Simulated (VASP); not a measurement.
**VASP 6.6.1 run: KH**

INCAR

```
ISIF = 2
IBRION = -1
METAGGA = M06L
LWAVE = .FALSE.
NELM = 120
LASPH = .TRUE.
EDIFF = 1E-7
LREAL = .FALSE.
LCHARG = .FALSE.
ISMEAR = -5
NSW = 0
SIGMA = 0.2
ENCUT = 520
PREC = Accurate
NBANDS = 12
```

KPOINTS

```
KPOINTS created by Atomic Simulation Environment
0
Gamma
8 8 8
0 0 0
```

POSCAR

```
K  H
 1.0000000000000000
     0.0000000000000000    3.2432982366999998    3.2432982366999998
     3.2432982366999998    0.0000000000000000    3.2432982366999998
     3.2432982366999998    3.2432982366999998    0.0000000000000000
 K   H
   1   1
Cartesian
  0.0000000000000000  0.0000000000000000  0.0000000000000000
  1.6216491183499999  1.6216491183499999  1.6216491183499999
```

The recommended PBE PAW datasets give the neutral cell 10 valence electrons.

Command

```
mpirun -np 1 vasp_std
```

OSZICAR

```
N       E                     dE             d eps       ncg     rms          rms(c)
DAV:   1    -0.204266971107E+13   -0.20427E+13   -0.18148E+13   728   0.258E+11
DAV:   2    -0.355754592550E+13   -0.15149E+13   -0.15061E+13  1260   0.953E+11
DAV:   3    -0.383082212053E+13   -0.27328E+12   -0.26577E+12  1392   0.430E+11
DAV:   4    -0.388357065970E+13   -0.52749E+11   -0.47674E+11  1388   0.165E+11
DAV:   5    -0.389767888656E+13   -0.14108E+11   -0.13238E+11  1388   0.922E+10    0.496E+01
DAV:   6     0.138365549268E+04    0.38977E+13   -0.25430E+04  1392   0.656E+02    0.653E+03
DAV:   7     0.684227692773E+02   -0.13152E+04   -0.95954E+03  1056   0.113E+03    0.174E+03
DAV:   8    -0.430414766361E+04   -0.43726E+04   -0.43735E+04  1392   0.327E+02    0.114E+02
DAV:   9     0.328074338515E+02    0.43370E+04   -0.15815E+04   760   0.107E+03    0.244E+03
DAV:  10    -0.163300294487E+02   -0.49137E+02   -0.18825E+03   736   0.369E+02    0.551E+01
...
DAV: 112     0.678080520927E+02    0.97363E+09   -0.17415E+04  1008   0.108E+03    0.110E+02
DAV: 113    -0.250599672785E+02   -0.92868E+02   -0.12259E+03  1344   0.261E+02    0.418E+01
DAV: 114     0.455524419432E+02    0.70612E+02   -0.21999E+03  1372   0.907E+02    0.340E+01
DAV: 115    -0.710782966738E+02   -0.11663E+03   -0.10788E+03   856   0.503E+03    0.353E+01
DAV: 116     0.196943731798E+03    0.26802E+03   -0.11247E+03  1304   0.653E+03    0.347E+01
DAV: 117     0.325330765012E+03    0.12839E+03   -0.46507E+02  1312   0.700E+03    0.351E+01
DAV: 118     0.372264006145E+03    0.46933E+02   -0.31656E+02  1392   0.636E+03    0.358E+01
DAV: 119     0.410387179390E+03    0.38123E+02   -0.23682E+02  1364   0.547E+03    0.362E+01
DAV: 120     0.481881129330E+03    0.71494E+02   -0.21035E+02  1392   0.518E+03
   1 F= 0.48188113E+03 E0= 0.48188113E+03  d E =0.000000E+00
```

Standard output (part)

```
POSCAR found type information on POSCAR K H
 POSCAR found :  2 types and       2 ions
 LDA part: xc-table for (None), standard interpolation
 POSCAR, INCAR and KPOINTS ok, starting setup
 WAVECAR not read
 entering main loop
|     The electronic self-consistency was not achieved in the given           |
|     number of steps (NELM). The forces and other quantities evaluated       |
|     might not be reliable so examine the results carefully. If you find     |
|     spurious results, we suggest increasing NELM, if you were close to      |
|     convergence or switching to a different ALGO or adjusting the           |
|     density mixing parameters otherwise.                                    |
|     Tetrahedron method does not include variations of the Fermi             |
|     occupations, so forces and stress will be inaccurate. We suggest        |
|     using a different smearing scheme ISMEAR = 1 or 2 for metals in         |
|     relaxations.                                                            |
```

It didn't converge.

The run took about 6.7 min on one core of a shared host (Intel Xeon 6975P-C) and held 0.22 GiB at most.
